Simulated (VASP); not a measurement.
Computed with LDA (Ceperley-Alder, Perdew-Zunger), VASP's LDA PAW potentials (set 64) (plane waves; VASP 6.6.1).

The input files of a VASP run:

POSCAR:
```
GaN
1.0
  1.5473795003  -2.6801398770   0.0000000000
  1.5473795003   2.6801398770   0.0000000000
  0.0000000000   0.0000000000   5.0385640557
Ga N
2 2
direct
  0.6666670000   0.3333330000   0.5000507569
  0.3333330000   0.6666670000   0.0000507569
  0.6666670000   0.3333330000   0.8769492431
  0.3333330000   0.6666670000   0.3769492431
```

**INCAR**
```
ALGO = Normal
EDIFF = 1E-6
EDIFFG = -0.005
ENCUT = 620
IBRION = 2
ISIF = 4
ISMEAR = 0
LASPH = T
LCHARG = F
LMAXMIX = 4
LREAL = F
LWAVE = F
NELM = 100
NSW = 40
PREC = Accurate
SIGMA = 0.05
SYSTEM = GaN
```

File KPOINTS:
```
Automatic
0
G
  9 9 5
```

POTCAR, in this order: Ga_d N (LDA.64 set). Program: vasp_std.

What VASP printed:

### OSZICAR
```
       N       E                     dE             d eps       ncg     rms          rms(c)
DAV:   1     0.294609993500E+03    0.29461E+03   -0.20644E+04  1664   0.347E+03
DAV:   2     0.574640079199E+01   -0.28886E+03   -0.27891E+03  1710   0.580E+02
DAV:   3    -0.309200658285E+02   -0.36666E+02   -0.36402E+02  1866   0.163E+02
DAV:   4    -0.321911039778E+02   -0.12710E+01   -0.12678E+01  2110   0.322E+01
DAV:   5    -0.322143138486E+02   -0.23210E-01   -0.23196E-01  1876   0.392E+00    0.111E+01
DAV:   6    -0.277990725060E+02    0.44152E+01   -0.15550E+01  2892   0.634E+01    0.317E+00
DAV:   7    -0.278613578513E+02   -0.62285E-01   -0.18540E+00  1746   0.103E+01    0.263E+00
DAV:   8    -0.278227947202E+02    0.38563E-01   -0.33110E-01  2764   0.890E+00    0.913E-01
DAV:   9    -0.277982292799E+02    0.24565E-01   -0.13080E-01  2884   0.633E+00    0.258E-01
DAV:  10    -0.277989958899E+02   -0.76661E-03   -0.54644E-03  1990   0.861E-01    0.985E-02
DAV:  11    -0.277987975289E+02    0.19836E-03   -0.11033E-03  2606   0.700E-01    0.176E-02
DAV:  12    -0.277988112293E+02   -0.13700E-04   -0.15730E-04  1762   0.947E-02    0.122E-02
DAV:  13    -0.277988072537E+02    0.39756E-05   -0.12439E-05  2106   0.523E-02    0.461E-03
DAV:  14    -0.277988074330E+02   -0.17928E-06   -0.31310E-06  1704   0.126E-02
   1 F= -.27798807E+02 E0= -.27798807E+02  d E =-.277988E+02
       N       E                     dE             d eps       ncg     rms          rms(c)
DAV:   1    -0.277988858568E+02   -0.78603E-04   -0.36611E-02  1638   0.150E+00    0.532E-02
DAV:   2    -0.277989430207E+02   -0.57164E-04   -0.10525E-03  1856   0.345E-01    0.307E-02
DAV:   3    -0.277989251786E+02    0.17842E-04   -0.57751E-05  2378   0.717E-02    0.950E-03
DAV:   4    -0.277989235160E+02    0.16625E-05   -0.54001E-06  1766   0.230E-02    0.179E-03
DAV:   5    -0.277989235728E+02   -0.56717E-07   -0.76477E-07  1038   0.993E-03
   2 F= -.27798924E+02 E0= -.27798924E+02  d E =-.116140E-03
       N       E                     dE             d eps       ncg     rms          rms(c)
DAV:   1    -0.277989240536E+02   -0.53751E-06   -0.21446E-04  1658   0.115E-01    0.408E-03
DAV:   2    -0.277989243731E+02   -0.31950E-06   -0.60518E-06  1828   0.258E-02
   3 F= -.27798924E+02 E0= -.27798924E+02  d E =-.116940E-03
       N       E                     dE             d eps       ncg     rms          rms(c)
DAV:   1    -0.277994651121E+02   -0.54106E-03   -0.15898E-02  1836   0.109E+00    0.133E-01
DAV:   2    -0.277991391115E+02    0.32600E-03   -0.82111E-04  2002   0.466E-01    0.794E-02
DAV:   3    -0.277989500924E+02    0.18902E-03   -0.33221E-04  2234   0.284E-01    0.767E-03
DAV:   4    -0.277989574701E+02   -0.73776E-05   -0.89449E-05  1602   0.102E-01    0.496E-03
DAV:   5    -0.277989570470E+02    0.42313E-06   -0.32369E-06  1702   0.188E-02
   4 F= -.27798957E+02 E0= -.27798957E+02  d E =-.326739E-04
       N       E                     dE             d eps       ncg     rms          rms(c)
DAV:   1    -0.277990167815E+02   -0.59311E-04   -0.16870E-03  1818   0.357E-01    0.430E-02
DAV:   2    -0.277989829145E+02    0.33867E-04   -0.89000E-05  1994   0.154E-01    0.257E-02
DAV:   3    -0.277989628997E+02    0.20015E-04   -0.34664E-05  2188   0.916E-02    0.244E-03
DAV:   4    -0.277989636997E+02   -0.80000E-06   -0.96014E-06  1614   0.341E-02
   5 F= -.27798964E+02 E0= -.27798964E+02  d E =-.393266E-04
```

File OUTCAR:
```
------------------------ aborting loop because EDIFF is reached ----------------------------------------
  FORCE on cell =-STRESS in cart. coord.  units (eV):
  Direction    XX          YY          ZZ          XY          YZ          ZX
  --------------------------------------------------------------------------------------
  Total        3.6660068      3.6660067      3.6802275      0.0000000      0.0000000      0.0000000
  in kB      140.5441492    140.5441447    141.0893303      0.0000000      0.0000000      0.0000000
  external PRESSURE =     140.7258747 kB  Pullay stress =       0.0000000 kB
  volume of cell :       41.79
      direct lattice vectors                 reciprocal lattice vectors
     1.546471909 -2.678567877  0.000000000     0.323316574 -0.186666914 -0.000000000
     1.546471909  2.678567877 -0.000000000     0.323316574  0.186666914  0.000000000
     0.000000000 -0.000000000  5.044479852     0.000000000  0.000000000  0.198236494
  FREE ENERGIE OF THE ION-ELECTRON SYSTEM (eV)
  ---------------------------------------------------
  free  energy   TOTEN  =       -27.7989636997 eV

  energy  without entropy=      -27.7989636997  energy(sigma->0) =      -27.79896370

 reached required accuracy - stopping structural energy minimisation
```
(Selected blocks of OUTCAR.)

### CONTCAR
```
GaN
   1.00000000000000
     1.5464719093298820   -2.6785678768366150    0.0000000000000000
     1.5464719093298820    2.6785678768366150   -0.0000000000000000
     0.0000000000000000   -0.0000000000000000    5.0444798522672540
  Ga              N
     2     2
Direct
     0.6666669999999968    0.3333330000000032    0.5004522619484360
     0.3333330000000032    0.6666669999999968    0.0004522619484359
     0.6666669999999968    0.3333330000000032    0.8765477380515665
     0.3333330000000032    0.6666669999999968    0.3765477380515665
```

File OUTCAR:
```
 val. band max:        6.1054494385   @ k =   0.0000   0.0000   0.0000

 cond. band min:       8.6259660883   @ k =   0.0000   0.0000   0.0000


 Fermi energy:         6.3433760461

 k-point     1 :       0.0000    0.0000    0.0000
  band No.  band energies     occupation
      1     -10.5634      2.00000
      2      -9.3868      2.00000
      3      -7.5659      2.00000
      4      -7.5451      2.00000
      5      -7.5451      2.00000
      6      -7.4653      2.00000
      7      -7.4653      2.00000
      8      -7.2129      2.00000
      9      -7.2129      2.00000
     10      -7.0860      2.00000
     11      -7.0860      2.00000
     12      -5.7362      2.00000
     13      -1.6645      2.00000
     14       4.9456      2.00000
     15       4.9456      2.00000
     16       6.0378      2.00000
     17       6.1054      2.00000
     18       6.1054      2.00000
     19       8.6260      0.00000
     20      10.8695      0.00000
     21      15.6348      0.00000
     22      16.3341      0.00000

 k-point     2 :       0.1111   -0.0000    0.0000
  band No.  band energies     occupation
      1     -10.4196      2.00000
      2      -9.3469      2.00000
      3      -7.5509      2.00000
      4      -7.5228      2.00000
      5      -7.5106      2.00000
      6      -7.4485      2.00000
      7      -7.4344      2.00000
      8      -7.2271      2.00000
      9      -7.2144      2.00000
     10      -7.1153      2.00000
     11      -7.0824      2.00000
     12      -5.6359      2.00000
     13      -1.4689      2.00000
     14       4.0273      2.00000
     15       4.6620      2.00000
     16       5.1798      2.00000
     17       5.8993      2.00000
     18       5.9815      2.00000
     19       9.4280      0.00000
     20      11.5931      0.00000
     21      15.1506      0.00000
     22      15.6176      0.00000

 k-point     3 :       0.2222    0.0000    0.0000
  band No.  band energies     occupation
      1     -10.0513      2.00000
...
```

The compound is GaN in the wurtzite structure. This cell is one point of a volume scan, at 0.94 of the reference volume. Symmetry was kept, so distortions that lower it aren't found.
